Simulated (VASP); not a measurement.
# BiPb3 (P1) in VASP: density of states with PBE

Aim: the density of states of BiPb3 with PBE.

Everything below comes from runs of VASP 6.6.1. Logs are shortened: lines on timing, memory, paths and dates and some standing lists are left out, and cuts for length are marked.

### 1 The structure

The typed cell holds 4 atoms: a = 4.827 Å, b = 4.884 Å, c = 4.927 Å, α = 90.29°, β = 89.40°, γ = 91.09°.

The cell was built by a generator and needn't be a form met in nature.

### 2 Density of states, PBE

Input file POSCAR:

```
BiPb3
1.0
    4.8264540000     -0.0462190000      0.0254890000
   -0.0462190000      4.8842180000     -0.0122550000
    0.0254890000     -0.0122550000      4.9265200000
Bi Pb
1 3
Direct
    0.0329720000      0.0482440000      0.0762660000
    0.9886860000      0.5335750000      0.4233760000
    0.4276400000      0.0198400000      0.5015130000
    0.4850580000      0.5179860000      0.0239680000
```

Input file INCAR.step1:

```
PREC = Accurate ; ENCUT = 520
EDIFF = 1E-6 ; ISMEAR = -1
SIGMA = 0.1 ; LREAL = F
LASPH = T ; NELM = 80
ALGO = Fast ; ISIF = 2
LWAVE = F ; LCHARG = T
GGA = PE ; NBANDS = 36
```

Input file KPOINTS.step1:

```
Automatic mesh
0
Gamma
  4 4 4
  0 0.5 0
```

Input file INCAR.step2:

```
PREC = Accurate ; ENCUT = 520
EDIFF = 1E-6 ; ISMEAR = -5
SIGMA = 0.1 ; LREAL = F
LASPH = T ; NELM = 80
ALGO = Fast ; ISIF = 2
LWAVE = F ; LCHARG = F
GGA = PE ; LORBIT = 11
NBANDS = 36 ; NEDOS = 2001
ICHARG = 11
```

Input file KPOINTS.step2:

```
regular mesh
0
Gamma
  6 6 6
```

Potentials or basis: VASP PAW PBE potentials, release 64 (Bi_d, Pb_d).

The run is started by

```bash
> cat potpaw_PBE.64/Bi_d/POTCAR potpaw_PBE.64/Pb_d/POTCAR > POTCAR
> cp INCAR.step1 INCAR
> cp KPOINTS.step1 KPOINTS
> mpirun -np 1 vasp_std > vasp.out
> cp INCAR.step2 INCAR
> cp KPOINTS.step2 KPOINTS
> mpirun -np 1 vasp_std > vasp.out
```

OUTCAR:

```text
PREC = Accurate
   ENCUT = 520
   EDIFF = 1E-6
   ISMEAR = -5
   LREAL = F
   LASPH = T
   NELM = 80
   ISIF = 2
   GGA = PE
   LORBIT = 11
   ICHARG = 11

 ion  position               nearest neighbor table
   1  0.033  0.048  0.076-   3 2.85   2 2.93   2 3.05   4 3.15   3 3.40   4 3.43   4 3.55   3 3.58
                             4 3.68   2 4.02
   2  0.989  0.534  0.423-   1 2.93   1 3.05   4 3.09   4 3.14   3 3.18   3 3.34   3 3.65   3 3.68
                             4 3.81   4 3.83   1 4.02
   3  0.428  0.020  0.502-   1 2.85   2 3.18   2 3.34   4 3.40   1 3.40   4 3.40   4 3.54   1 3.58
                             4 3.58   2 3.65   2 3.68
   4  0.485  0.518  0.024-   2 3.09   2 3.14   1 3.15   3 3.40   3 3.40   1 3.43   3 3.54   1 3.55
                             3 3.58   1 3.68   2 3.81   2 3.83

  LATTYP: Found a triclinic cell.
 ALAT       =     6.9200038798
 B/A-ratio  =     0.7119361875
 C/A-ratio  =     1.5626478394
 COS(alpha) =     0.0001190568
 COS(beta)  =     0.6317408667
 COS(gamma) =     0.7083749908

  Lattice vectors:

 A1 = (  -0.0207300000,   4.8719630000,   4.9142650000)
 A2 = (   0.0254890000,  -0.0122550000,   4.9265200000)
 A3 = (   4.7340160000,   9.7222170000,   0.0009790000)

Analysis of symmetry for initial positions (statically):
=====================================================================
 Subroutine PRICEL returns:
 Original cell was already a primitive cell.

 Routine SETGRP: Setting up the symmetry group for a
 triclinic supercell.

 Subroutine GETGRP returns: Found  1 space group operations
 (whereof  1 operations were pure point group operations)
 out of a pool of  2 trial point group operations.

The static configuration has the point symmetry C_1 .

Analysis of symmetry for dynamics (positions and initial velocities):
=====================================================================
 Subroutine PRICEL returns:
 Original cell was already a primitive cell.

 Routine SETGRP: Setting up the symmetry group for a
 triclinic supercell.

 Subroutine GETGRP returns: Found  1 space group operations
 (whereof  1 operations were pure point group operations)
 out of a pool of  2 trial point group operations.

The dynamic configuration has the point symmetry C_1 .

 Subroutine INISYM returns: Found  1 space group operations
 (whereof  1 operations are pure point group operations),
 and found     1 'primitive' translations

----------------------------------------------------------------------------------------

                                     Primitive cell

  volume of cell :     116.1207

  direct lattice vectors                    reciprocal lattice vectors
     4.826454000 -0.046219000  0.025489000     0.207215838  0.001958191 -0.001067229
    -0.046219000  4.884218000 -0.012255000     0.001958191  0.204760849  0.000499223
     0.025489000 -0.012255000  4.926520000    -0.001067229  0.000499223  0.202989802

  length of vectors
     4.826742597  4.884452052  4.926601180     0.207227838  0.204770821  0.202993222

  position of ions in fractional coordinates (direct lattice)
     0.032972000  0.048244000  0.076266000
     0.988686000  0.533575000  0.423376000
     0.427640000  0.019840000  0.501513000
     0.485058000  0.517986000  0.023968000

  ion indices of the primitive-cell ions
   primitive index   ion index
                 1           1
                 2           2
                 3           3
                 4           4

----------------------------------------------------------------------------------------

 KPOINTS: regular mesh

Automatic generation of k-mesh.
 Grid dimensions read from file:
 generate k-points for:    6    6    6

 Generating k-lattice:

  Cartesian coordinates                     Fractional coordinates (reciprocal lattice)
     0.034535973  0.000326365 -0.000177872     0.166666667 -0.000000000  0.000000000
     0.000326365  0.034126808  0.000083204     0.000000000  0.166666667  0.000000000
    -0.000177872  0.000083204  0.033831634    -0.000000000  0.000000000  0.166666667

  Length of vectors
     0.034537973  0.034128470  0.033832204

  Shift w.r.t. Gamma in fractional coordinates (k-lattice)
     0.000000000  0.000000000  0.000000000

 TETIRR: Found    648 inequivalent tetrahedra from     1296

 Subroutine IBZKPT returns following result:
 ===========================================

 Found    112 irreducible k-points:

 Following reciprocal coordinates:
            Coordinates               Weight
  0.000000  0.000000  0.000000      1.000000
  0.166667 -0.000000  0.000000      2.000000
  0.333333  0.000000  0.000000      2.000000
  0.500000 -0.000000  0.000000      1.000000
 -0.000000  0.166667 -0.000000      2.000000
  0.166667  0.166667  0.000000      2.000000
[... 16 lines left out ...]
  0.333333  0.000000  0.166667      2.000000
  0.500000 -0.000000  0.166667      2.000000
 [... further k-points ...]
   k-points           NKPTS =    112   k-points in BZ     NKDIM =    112   number of bands    NBANDS=     36
   number of dos      NEDOS =   2001   number of ions     NIONS =      4
   total plane-waves  NPLWV =  51840
   dimension x,y,z NGX =    36 NGY =   36 NGZ =   40
   dimension x,y,z NGXF=    72 NGYF=   72 NGZF=   80
   ions per type =               1   3
   NGX,Y,Z   is equivalent  to a cutoff of  12.40, 12.25, 13.50 a.u.
   NGXF,Y,Z  is equivalent  to a cutoff of  24.80, 24.51, 27.00 a.u.
 SYSTEM =  unknown system
   PREC   = accura    normal or accurate (medium, high low for compatibility)
   ISTART =      0    job   : 0-new  1-cont  2-samecut
   ICHARG =     11    charge: 1-file 2-atom 10-const
   ISPIN  =      1    spin polarized calculation?
   LNONCOLLINEAR =      F non collinear calculations
   LSORBIT =      F    spin-orbit coupling
   LASPH  =      T    aspherical Exc in radial PAW
   ENCUT  =  520.0 eV  38.22 Ry    6.18 a.u.   8.97  9.08  9.16*2*pi/ulx,y,z
   NELM   =     80;   NELMIN=  2; NELMDL=  0     # of ELM steps
   EDIFF  = 0.1E-05   stopping-criterion for ELM
   LREAL  =      F    real-space projection
   EDIFFG = 0.1E-04   stopping-criterion for IOM
   NSW    =      0    number of steps for IOM
   IBRION =     -1    ionic relax: 0-MD 1-quasi-New 2-CG
   NFREE  =      0    steps in history (QN), initial steepest desc. (CG)
   ISIF   =      2    stress and relaxation
   ISYM   =      2    0-nonsym 1-usesym 2-fastsym
   POTIM  = 0.5000    time-step for ionic-motion
   TEBEG  =    0.0;   TEEND  =   0.0 temperature during run
   PSTRESS=    0.0 pullay stress
   NELECT =      57.0000    total number of electrons
   NUPDOWN=      -1.0000    fix difference up-down
   EMIN   =  10.00;   EMAX   =-10.00  energy-range for DOS
   EFERMI =   0.00;   METHOD = LEGACY
   ISMEAR =    -5;   SIGMA  =   0.10  broadening in eV -4-tet -1-fermi 0-gaus
   EFERMI_NEDOS =   21; number of points for ismear=-14 and -15
   IALGO  =     68    algorithm
   IMIX   =      4    mixing-type and parameters
     AMIX     =   0.40;   BMIX     =  1.00
     AMIX_MAG =   1.60;   BMIX_MAG =  1.00
  volume/ion in A,a.u.               =      29.03       195.91
  Fermi-wavevector in a.u.,A,eV,Ry     =   1.291407  2.440406 22.690883  1.667733
  Thomas-Fermi vector in A             =   2.423179
   LORBIT       =     11    0 simple, 1 ext, 2 COOP (PROOUT), +10 PAW based schemes
   GGA     = PE    functional components
   LHFCALC =     F    Hartree Fock is set to
   AEXX    =    0.0000 exact exchange contribution
   IVDW    =     0    specifies the selected vdW correction
   LEPSILON=     F    determine dielectric tensor
   LRPA    =     F    only Hartree local field effects (RPA)
 non-spin polarized calculation
 RMM-DIIS sequential band-by-band and
 Fermi weights with tetrahedron method with Bloechl corrections
  energy-cutoff  :      520.00
  volume of cell :      116.12
 maximum number of plane-waves:      3150

 number of electron      56.9999996 magnetization

 Free energy of the ion-electron system (eV)
  ---------------------------------------------------
  ext. energy  EPLUGINS =         0.00000000
  ---------------------------------------------------
  free energy    TOTEN  =       -13.27083596 eV

  energy without entropy =      -13.27083596  energy(sigma->0) =      -13.27083596

 E-fermi :   8.1486     XC(G=0): -10.3564

 val. band max:        8.3455017463   @ k =  -0.0000   0.0000   0.1667
 cond. band min:       7.8288193004   @ k =   0.0000   0.5000   0.5000
 fundamental gap:     -0.5166824459
 Fermi energy:         8.1485572487

 k-point     1 :       0.0000    0.0000    0.0000
  band No.  band energies     occupation
      1     -14.9599      2.00000
      2     -14.9375      2.00000
      3     -14.9223      2.00000
      4     -14.9160      2.00000
      5     -14.9071      2.00000
      6      -9.3428      2.00000
[... 28 lines left out ...]
     35      12.9310      0.00000
     36      13.2622      0.00000

 k-point     2 :       0.1667   -0.0000    0.0000
  band No.  band energies     occupation
      1     -14.9595      2.00000
      2     -14.9374      2.00000
      3     -14.9219      2.00000
      4     -14.9154      2.00000
      5     -14.9063      2.00000
      6      -9.3319      2.00000
[... 28 lines left out ...]
     35      13.6053      0.00000
     36      14.1646      0.00000

 k-point     3 :       0.3333    0.0000    0.0000
  band No.  band energies     occupation
      1     -14.9586      2.00000
      2     -14.9372      2.00000
      3     -14.9213      2.00000
      4     -14.9141      2.00000
      5     -14.9045      2.00000
      6      -9.3155      2.00000
[... 28 lines left out ...]
     35      13.3653      0.00000
     36      13.7145      0.00000

 k-point     4 :       0.5000   -0.0000    0.0000
  band No.  band energies     occupation
      1     -14.9581      2.00000
      2     -14.9371      2.00000
      3     -14.9210      2.00000
      4     -14.9135      2.00000
      5     -14.9036      2.00000
      6      -9.3107      2.00000
[... 28 lines left out ...]
     35      12.6179      0.00000
     36      12.9290      0.00000

 k-point     5 :      -0.0000    0.1667   -0.0000
  band No.  band energies     occupation
      1     -14.9594      2.00000
      2     -14.9377      2.00000
      3     -14.9219      2.00000
      4     -14.9155      2.00000
      5     -14.9064      2.00000
      6      -9.3326      2.00000
[... 655 lines left out ...]
 k-point    22 :       0.1667   -0.0000    0.1667
  band No.  band energies     occupation
      1     -14.9589      2.00000
      2     -14.9373      2.00000
      3     -14.9219      2.00000
      4     -14.9154      2.00000
      5     -14.9054      2.00000
      6      -9.3228      2.00000
[... 28 lines left out ...]
     35      13.3751      0.00000
     36      13.9301      0.00000

 k-point    23 :       0.3333    0.0000    0.1667
  band No.  band energies     occupation
      1     -14.9583      2.00000
      2     -14.9371      2.00000
      3     -14.9212      2.00000
      4     -14.9144      2.00000
      5     -14.9036      2.00000
      6      -9.3051      2.00000
[... 28 lines left out ...]
     35      12.6263      0.00000
     36      14.1603      0.00000

 k-point    24 :       0.5000   -0.0000    0.1667
  band No.  band energies     occupation
      1     -14.9584      2.00000
      2     -14.9371      2.00000
      3     -14.9210      2.00000
      4     -14.9137      2.00000
      5     -14.9026      2.00000
      6      -9.2929      2.00000
[... 28 lines left out ...]
     35      12.6996      0.00000
     36      13.1393      0.00000

 [... further k-points ...]
[... 5 lines left out ...]
  --------------------------------------------------------------------------------------
  -------------------------------------------------------------------------------------
  Total        7.7280893      9.4907597      7.4792200      0.5856432      0.5718322      1.4697425
  in kB      106.6284467    130.9489219    103.1946675      8.0804228      7.8898640     20.2787977
  external PRESSURE =     113.5906787 kB  Pullay stress =       0.0000000 kB

 VOLUME and BASIS-vectors are now :
 -----------------------------------------------------------------------------
  energy-cutoff  :      520.00
  volume of cell :      116.12
      direct lattice vectors                 reciprocal lattice vectors
     4.826454000 -0.046219000  0.025489000     0.207215838  0.001958191 -0.001067229
    -0.046219000  4.884218000 -0.012255000     0.001958191  0.204760849  0.000499223
     0.025489000 -0.012255000  4.926520000    -0.001067229  0.000499223  0.202989802

 POSITION                                       TOTAL-FORCE (eV/Angst)
 -----------------------------------------------------------------------------------
      0.15885      0.23318      0.37598        -1.436600     -0.604958     -2.398778
      4.75798      2.55521      2.10443        -0.766440      0.293357      1.969166
      2.07585      0.07099      2.48137         1.569781     -0.007868      1.582365
      2.31778      2.50724      0.12409         0.633259      0.319468     -1.152753
 -----------------------------------------------------------------------------------
    total drift:                                0.005229      0.002468      0.003425

  FREE ENERGIE OF THE ION-ELECTRON SYSTEM (eV)
  ---------------------------------------------------
  free  energy   TOTEN  =       -13.2708359630 eV

  energy  without entropy=      -13.2708359630  energy(sigma->0) =      -13.27083596

 total charge

# of ion       s       p       d       tot
------------------------------------------
    1        1.537   1.451   9.933  12.921
    2        1.391   0.857   9.823  12.071
    3        1.407   0.813   9.822  12.042
    4        1.406   0.791   9.818  12.015
--------------------------------------------------
tot          5.740   3.912  39.397  49.049
```

Run time: 6.6 min. Hardware: 1 thread of Intel Xeon Platinum 8259CL at 2.50GHz (Skylake/Cascade Lake), shared host; peak memory 0.49 GiB.

What came out:

| Item | Value |
| --- | --- |
| Valence electrons inside the program's atomic spheres | Bi 12.92; Pb 12.07, 12.04, 12.02 |

States per cell in windows of 0.5 eV (zero at the Fermi level; states under -8 eV left out):
```csv
from (eV),total,Bi1_p,Pb3_p,Pb4_p,Pb2_p,Pb2_s,Pb4_s
-8.0,1.04,0.01,0.01,0.01,0.01,0.23,0.20
-7.5,0.79,0.01,0.00,0.00,0.00,0.20,0.19
-7.0,0.22,0.00,0.00,0.00,0.00,0.07,0.05
-6.5,0.00,0.00,0.00,0.00,0.00,0.00,0.00
-6.0,0.00,0.00,0.00,0.00,0.00,0.00,0.00
-5.5,0.00,0.00,0.00,0.00,0.00,0.00,0.00
-5.0,0.11,0.02,0.01,0.01,0.01,0.00,0.00
-4.5,0.39,0.06,0.03,0.03,0.03,0.00,0.00
-4.0,0.86,0.14,0.07,0.06,0.08,0.01,0.01
-3.5,1.70,0.28,0.14,0.13,0.15,0.02,0.02
-3.0,1.35,0.20,0.12,0.10,0.11,0.03,0.03
-2.5,0.95,0.14,0.08,0.07,0.08,0.03,0.02
-2.0,0.92,0.15,0.08,0.07,0.07,0.02,0.02
-1.5,0.94,0.14,0.07,0.08,0.09,0.03,0.03
-1.0,0.77,0.10,0.07,0.07,0.07,0.02,0.02
-0.5,1.02,0.10,0.10,0.12,0.10,0.01,0.01
0.0,1.01,0.11,0.10,0.11,0.09,0.01,0.01
0.5,1.18,0.12,0.12,0.13,0.11,0.02,0.02
1.0,0.99,0.09,0.11,0.12,0.08,0.01,0.01
1.5,1.41,0.15,0.15,0.17,0.13,0.02,0.01
2.0,1.52,0.16,0.16,0.17,0.15,0.01,0.01
2.5,1.28,0.14,0.14,0.14,0.12,0.01,0.01
3.0,1.12,0.13,0.12,0.12,0.11,0.01,0.01
3.5,1.36,0.14,0.15,0.15,0.15,0.01,0.01
4.0,1.06,0.11,0.13,0.12,0.12,0.01,0.01
4.5,1.18,0.10,0.14,0.13,0.15,0.01,0.01
5.0,1.19,0.09,0.13,0.13,0.16,0.01,0.01
5.5,1.28,0.09,0.13,0.12,0.17,0.01,0.01
6.0,0.40,0.03,0.04,0.04,0.05,0.00,0.00
6.5,0.00,0.00,0.00,0.00,0.00,0.00,0.00
7.0,0.00,0.00,0.00,0.00,0.00,0.00,0.00
7.5,0.00,0.00,0.00,0.00,0.00,0.00,0.00
```

Caveat: spin-orbit coupling is left out, which moves the levels of the heavy elements; tetrahedron occupations give inexact forces and stress in metals.
